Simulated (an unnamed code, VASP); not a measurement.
# Cross-check of Bi between VASP and the unnamed code, part 2 of 2

Aim: how closely do two programs agree when they are given the same cell, functional and k mesh? The cell is taken from a series of runs on this material, whose earlier steps may have relaxed, scaled, displaced or heated it; both programs get it as it stands.

VASP 6.6.1 and the unnamed code.

So far: Starting point; VASP: zone-centre phonons, PBE, pair 1; the unnamed code: zone-centre phonons, PBE, pair 1.

## (4) Side by side

Known differences besides the potentials themselves: fixed occupations in the unnamed code, narrow Gaussian smearing in VASP; the unnamed code cuts the interaction across the vacuum, VASP repeats the sheet without a dipole correction; the cutoff is 420 eV in the unnamed code and 500 eV in VASP. Total energies have different zeros and are not compared.

The two programs side by side:

```
                  quantity  unnamed  VASP  difference
optical mode 1 to 2 (cm⁻¹)   114.3  114.5     -0.14 %
     optical mode 3 (cm⁻¹)   144.6  145.1     -0.34 %
```

Modes are paired by rising frequency, not by their patterns, so a pair may set unlike modes beside each other; they are those without the splitting of longitudinal modes. Where the cell holds vacuum, a pressure given here is an average over it and none of the material.

## (5) VASP: zone-centre phonons, PBE, pair 2

Second derivatives magnify differences that forces hide, and they need a tight electronic threshold.

Contents of INCAR:

```
SYSTEM = Bi
PREC = Accurate
ENCUT = 500
EDIFF = 1E-08
NELM = 120
ISMEAR = 0
SIGMA = 0.01
LREAL = .FALSE.
ALGO = Normal
GGA = PE
NBANDS = 21
LORBIT = 11
LWAVE = .FALSE.
LCHARG = .FALSE.
ISIF = 2
IBRION = 8
LASPH = .TRUE.
GGA_COMPAT = .FALSE.
EFERMI = MIDGAP
NELMDL = -8
KPAR = 2
```

Contents of POSCAR:

```
Bi
1.0
    4.2108282918      0.0000000000      0.0000000000
   -2.1054141459      3.7594683212      0.0000000000
    0.0000000000      0.0000000000     27.2600000000
Bi
2
Direct
    0.3348986467      0.6697972934      0.3989740889
    0.6651013533      0.3302027066      0.3347016264
```

Contents of KPOINTS:

```
Automatic mesh
0
Gamma
9 9 1
0 0 0
```

The projector-augmented-wave data sets are Bi_d (PBE family, release 64).

On the command line:

```
$ mpirun -np 2 vasp_std
```

Numbers of over 12 decimals in the logs are rounded to 6 here.

What it wrote:

```text
[... set-up lines as in an earlier step ...]
 entering main loop
       N       E                     dE             d eps       ncg     rms          rms(c)
DAV:   1     0.210201850063E+03    0.21020E+03   -0.13419E+04  1490   0.103E+03
DAV:   2     0.902692441136E+01   -0.20117E+03   -0.19766E+03  1218   0.284E+02
DAV:   3    -0.703821358700E+01   -0.16065E+02   -0.16007E+02  1249   0.994E+01
DAV:   4    -0.758670444945E+01   -0.54849E+00   -0.54831E+00  1353   0.194E+01
[...]
DAV:  25    -0.753998799357E+01   -0.11565E-06    0.69438E-10   952   0.152E-04    0.158E-05
DAV:  26    -0.753998801502E+01   -0.21447E-07    0.23500E-09   867   0.835E-05    0.482E-06
DAV:  27    -0.753998802383E+01   -0.88103E-08    0.24573E-09   823   0.510E-05
   1 F= -.75399880E+01 E0= -.75399880E+01  d E =0.000000E+00
 Linear response reoptimize wavefunctions to high precision
DAV:   1    -0.753998802616E+01   -0.23292E-08    0.25616E-09   838   0.352E-05
DAV:   2    -0.753998802611E+01    0.52751E-10    0.25810E-09   775   0.176E-05
[...]
RMM:  15    -0.333038201630E+00   -0.21630E-07    0.40224E-09  1984   0.193E-05    0.782E-07
RMM:  16    -0.333038191610E+00    0.10020E-07   -0.35185E-09  1780   0.113E-05    0.364E-07
RMM:  17    -0.333038191618E+00   -0.77029E-11   -0.35484E-10  1677   0.681E-06    0.232E-07
 first order change of Fermi-energy   0.96709E+00
 force on displaced ion       1 direction 2 :   0.000  -4.880  -0.128
 Linear response progress:
  Degree of freedom:   3/  3
       N       E                     dE             d eps       ncg     rms          rms(c)
RMM:   1    -0.363271662717E+00   -0.36327E+00    0.24182E-01  1399   0.849E+00
RMM:   2    -0.372353339947E+00   -0.90817E-02   -0.23893E-02  1809   0.118E+00    0.555E-02
RMM:   3    -0.372306251779E+00    0.47088E-04   -0.17947E-03  1918   0.340E-01    0.320E-02
RMM:   4    -0.372082198763E+00    0.22405E-03   -0.23254E-04  1902   0.131E-01    0.127E-02
[...]
RMM:  17    -0.372159820080E+00   -0.42334E-07    0.29531E-08  2076   0.450E-05    0.353E-06
RMM:  18    -0.372159808148E+00    0.11932E-07   -0.17500E-08  2064   0.361E-05    0.220E-06
RMM:  19    -0.372159806506E+00    0.16425E-08   -0.10277E-08  2037   0.230E-05    0.765E-07
 first order change of Fermi-energy   0.23976E+01
 force on displaced ion       1 direction 3 :   0.000  -0.129  -7.801
 Linear response finished
```

From OUTCAR (step 5):

```text
  Total        0.7787870      0.1578648     -0.0036148      0.0000000     -0.0012094      0.0000000
  in kB        2.8914085      0.5861061     -0.0134208      0.0000000     -0.0044903      0.0000000
  external PRESSURE =       1.1546979 kB  Pullay stress =       0.0000000 kB

 POSITION                                       TOTAL-FORCE (eV/Angst)
 -----------------------------------------------------------------------------------
     -0.00000      2.51808     10.87603         0.000000     -0.000544      0.013498
      2.10541      1.24139      9.12397         0.000000      0.000544     -0.013498
 -----------------------------------------------------------------------------------
    total drift:                                0.000000     -0.000014     -0.000135

[... 2 further parts left out ...]
```

## (6) the unnamed code: zone-centre phonons, PBE, pair 2

The same cell, functional and mesh now go to the unnamed code, which takes its cutoff from its data sets.

The cell is taken from a series of runs on this material, whose earlier steps may have relaxed, scaled, displaced or heated it; both programs get it as it stands.

Contents of input.yaml:

```yaml
crystal:
  lattice:
    - [4.2108282918, 0.0, 0.0]
    - [-2.1054141459, 3.7594683212, 0.0]
    - [0.0, 0.0, 27.26]
  atoms:
    - { symbol: Bi, position: [0.3348986467, 0.6697972934, 0.3989740889] }
    - { symbol: Bi, position: [0.6651013533, 0.3302027066, 0.3347016264] }
  periodic: [true, true, false]
kpoints:
  mp_grid: { grid: [9, 9, 1] }
hamiltonian:
  xc: pbe
  pseudopotentials: { kind: paw, paw: { folder: soft_1 } }
scf:
  occupations: { method: fixed }
output:
  eigenvalues: true
phonons:
  method: dfpt
```

On the command line:

```
$ dft run input.yaml --threads 4 --pin off --max-ram 16384MiB --backend cpu --events-out ev --progress --plain --runs-dir out
```

What it wrote:

```text
[...]
Crystal: 2 atoms, lattice volume = 431.539 Å³
Basis set: ecut = 420 eV, 8413 PW (Γ), exchange–correlation on 60×60×384 points (8 copies of the dense FFT grid, shifted against one another)
Bands: 19, of which v1, the nominal top of the filled ones, is band 15 counted from 1 (14 counted from 0)
Symmetry: 4 space group operations
[...]
k-point 24: bands = [... 11 lower, -13.3396, -6.7567, -6.7066, -5.2569, -2.1306, -2.1021, -1.0107, 1.0728]
  ° read free of the cell's end (the report's vacuum.weakly_bound_levels)
[...]
ASR residual: 1.934e-4 → 0.000e0 eV/Å²; symmetrization residual: 4.079e-5 eV/Å²
[...]
ASR residual per site (eV/Å²): 1.93e-4 1.89e-4
  Γ frequencies (cm⁻¹): 0.00 0.00 0.00 112.59 113.55 142.13
[...]
[key lines of the parts left out:]
SCF converged after 9 iterations
Free energy (F): -24798.236903 eV
Fermi energy:    -3.874217 eV
```

Elapsed: 31 s, on 4 threads of Arm Neoverse V2, shared host; peak memory 1.2 GiB.

## (7) Differences

Compared:

```
             quantity  unnamed  VASP  difference
optical mode 1 (cm⁻¹)   112.6  112.6     -0.03 %
optical mode 2 (cm⁻¹)   113.5  113.7     -0.12 %
optical mode 3 (cm⁻¹)   142.1  142.5     -0.28 %
```

Modes are paired by rising frequency, not by their patterns, so a pair may set unlike modes beside each other; they are those without the splitting of longitudinal modes. Where the cell holds vacuum, a pressure given here is an average over it and none of the material.

## (8) VASP: zone-centre phonons, PBE, pair 3

Second derivatives magnify differences that forces hide, and they need a tight electronic threshold.

INCAR is that of step 5.

Contents of POSCAR:

```
Bi
1.0
    4.3410600945      0.0000000000      0.0000000000
   -2.1705300472      3.6466842716      0.0000000000
    0.0000000000      0.0000000000     27.2600000000
Bi
2
Direct
    0.3316743417      0.6633486834      0.3989749269
    0.6683256583      0.3366513166      0.3347007884
```

KPOINTS is that of step 5.

On the command line:

```
$ mpirun -np 2 vasp_std
```

What it wrote:

```text
[... set-up lines as in an earlier step ...]
 entering main loop
       N       E                     dE             d eps       ncg     rms          rms(c)
DAV:   1     0.206003897585E+03    0.20600E+03   -0.13398E+04  1482   0.102E+03
DAV:   2     0.835262291931E+01   -0.19765E+03   -0.19430E+03  1207   0.282E+02
DAV:   3    -0.706201454891E+01   -0.15415E+02   -0.15358E+02  1231   0.983E+01
DAV:   4    -0.758771308748E+01   -0.52570E+00   -0.52541E+00  1352   0.190E+01
[...]
DAV:  25    -0.754019661551E+01   -0.11527E-06    0.75873E-10   942   0.155E-04    0.157E-05
DAV:  26    -0.754019663668E+01   -0.21177E-07    0.23893E-09   859   0.893E-05    0.608E-06
DAV:  27    -0.754019664532E+01   -0.86370E-08    0.25034E-09   828   0.560E-05
   1 F= -.75401966E+01 E0= -.75401966E+01  d E =0.000000E+00
 Linear response reoptimize wavefunctions to high precision
DAV:   1    -0.754019664759E+01   -0.22651E-08    0.25959E-09   830   0.362E-05
DAV:   2    -0.754019664766E+01   -0.70941E-10    0.26161E-09   775   0.188E-05
[...]
RMM:  14    -0.332217817224E+00   -0.20876E-07   -0.17643E-08  2053   0.305E-05    0.846E-07
RMM:  15    -0.332217835959E+00   -0.18735E-07   -0.14969E-08  1808   0.178E-05    0.504E-07
RMM:  16    -0.332217835958E+00    0.93059E-12   -0.45644E-09  1671   0.100E-05    0.306E-07
 first order change of Fermi-energy  -0.90448E+00
 force on displaced ion       1 direction 2 :  -0.000  -4.954   0.162
 Linear response progress:
  Degree of freedom:   3/  3
       N       E                     dE             d eps       ncg     rms          rms(c)
RMM:   1    -0.363274898134E+00   -0.36327E+00    0.24156E-01  1399   0.849E+00
RMM:   2    -0.372351117031E+00   -0.90762E-02   -0.23893E-02  1808   0.118E+00    0.555E-02
RMM:   3    -0.372303731510E+00    0.47386E-04   -0.17915E-03  1916   0.340E-01    0.320E-02
RMM:   4    -0.372079146730E+00    0.22458E-03   -0.23296E-04  1895   0.131E-01    0.127E-02
[...]
RMM:  16    -0.372157495520E+00   -0.22586E-06   -0.70302E-08  2058   0.979E-05    0.615E-06
RMM:  17    -0.372157527133E+00   -0.31612E-07   -0.75816E-08  2075   0.418E-05    0.342E-06
RMM:  18    -0.372157525910E+00    0.12221E-08   -0.45569E-08  2061   0.358E-05    0.237E-06
 first order change of Fermi-energy   0.23944E+01
 force on displaced ion       1 direction 3 :   0.000   0.160  -7.814
 Linear response finished
```

Hardware: 2 MPI ranks of Intel Xeon Platinum 8259CL at 2.50GHz (Skylake/Cascade Lake), shared host.

OUTCAR, selected parts (step 8):

```text
  Total        0.1773547      0.7559139     -0.0044433      0.0000000      0.0001642      0.0000000
  in kB        0.6584662      2.8064874     -0.0164966      0.0000000      0.0006097      0.0000000
  external PRESSURE =       1.1494857 kB  Pullay stress =       0.0000000 kB

 POSITION                                       TOTAL-FORCE (eV/Angst)
 -----------------------------------------------------------------------------------
      0.00000      2.41902     10.87606         0.000000      0.000116      0.013011
      2.17053      1.22766      9.12394        -0.000000     -0.000116     -0.013011
 -----------------------------------------------------------------------------------
    total drift:                                0.000000      0.000019     -0.000112

[... 1 part as in an earlier step ...]

[... 1 further part left out ...]
```

## (9) the unnamed code: zone-centre phonons, PBE, pair 3

The same cell, functional and mesh now go to the unnamed code, which takes its cutoff from its data sets.

The cell is taken from a series of runs on this material, whose earlier steps may have relaxed, scaled, displaced or heated it; both programs get it as it stands.

input.yaml, the sections that differ from step 6:

```yaml
crystal:
  lattice:
    - [4.3410600945, 0.0, 0.0]
    - [-2.1705300472, 3.6466842716, 0.0]
    - [0.0, 0.0, 27.26]
  atoms:
    - { symbol: Bi, position: [0.3316743417, 0.6633486834, 0.3989749269] }
    - { symbol: Bi, position: [0.6683256583, 0.3366513166, 0.3347007884] }
  periodic: [true, true, false]
# kpoints, hamiltonian, scf, output, phonons: as in step 6
```

On the command line:

```
$ dft run input.yaml --threads 4 --pin off --max-ram 16384MiB --backend cpu --events-out ev --progress --plain --runs-dir out
```

What it wrote:

```text
[...]
Crystal: 2 atoms, lattice volume = 431.539 Å³
Basis set: ecut = 420 eV, 8429 PW (Γ), exchange–correlation on 60×60×384 points (8 copies of the dense FFT grid, shifted against one another)
Bands: 19, of which v1, the nominal top of the filled ones, is band 15 counted from 1 (14 counted from 0)
Symmetry: 4 space group operations
[...]
k-point 24: bands = [... 11 lower, -13.3518, -6.7293, -6.6220, -5.3179, -2.1178, -2.0738, -0.7668, 1.0001]
  ° read free of the cell's end (the report's vacuum.weakly_bound_levels)
[...]
ASR residual: 1.458e-4 → 0.000e0 eV/Å²; symmetrization residual: 1.707e-5 eV/Å²
[...]
ASR residual per site (eV/Å²): 1.41e-4 1.46e-4
  Γ frequencies (cm⁻¹): 0.00 0.00 0.00 112.60 113.52 142.13
[...]
[key lines of the parts left out:]
SCF converged after 9 iterations
Free energy (F): -24798.237128 eV
Fermi energy:    -3.884874 eV
```

Run time: 29 s. Hardware: 4 threads of Arm Neoverse V2, shared host; peak memory 1.2 GiB.

## (10) Side by side

Compared:

```
             quantity  unnamed  VASP  difference
optical mode 1 (cm⁻¹)   112.6  112.7     -0.09 %
optical mode 2 (cm⁻¹)   113.5  113.4     +0.07 %
optical mode 3 (cm⁻¹)   142.1  142.7     -0.39 %
```

Modes are paired by rising frequency, not by their patterns, so a pair may set unlike modes beside each other; they are those without the splitting of longitudinal modes. Where the cell holds vacuum, a pressure given here is an average over it and none of the material.

## (11) Outcome

```json
{"r.m.s. difference of the optical zone-centre modes, each program's sorted by frequency (zone-centre phonons, PBE, pair 1)": "0.31 cm⁻¹", "r.m.s. difference of the optical zone-centre modes, each program's sorted by frequency (zone-centre phonons, PBE, pair 2)": "0.25 cm⁻¹", "r.m.s. difference of the optical zone-centre modes, each program's sorted by frequency (zone-centre phonons, PBE, pair 3)": "0.33 cm⁻¹"}
```

The r.m.s. difference of the optical zone-centre modes, each program's sorted by frequency is 0.31 cm⁻¹ (zone-centre phonons, PBE, pair 1). 1 further pair of this series is not shown here. How closely two codes agree says nothing of how well the functional describes the real material.

[Lines on the potential files, build, host, timing and source positions are cut from VASP's logs without a mark.]

[Logs are printed without paths, hosts, clocks, repeated set-up lines and the standing remarks that a program may print on its own settings, such as how far it seeks lower states.]

[Hosts, paths, dates, database ids (printed as entryN), source tags and the programs' standing remarks are cut or masked in the printed files.]

[VASP runs that did not converge can be left out without a line of their own.]
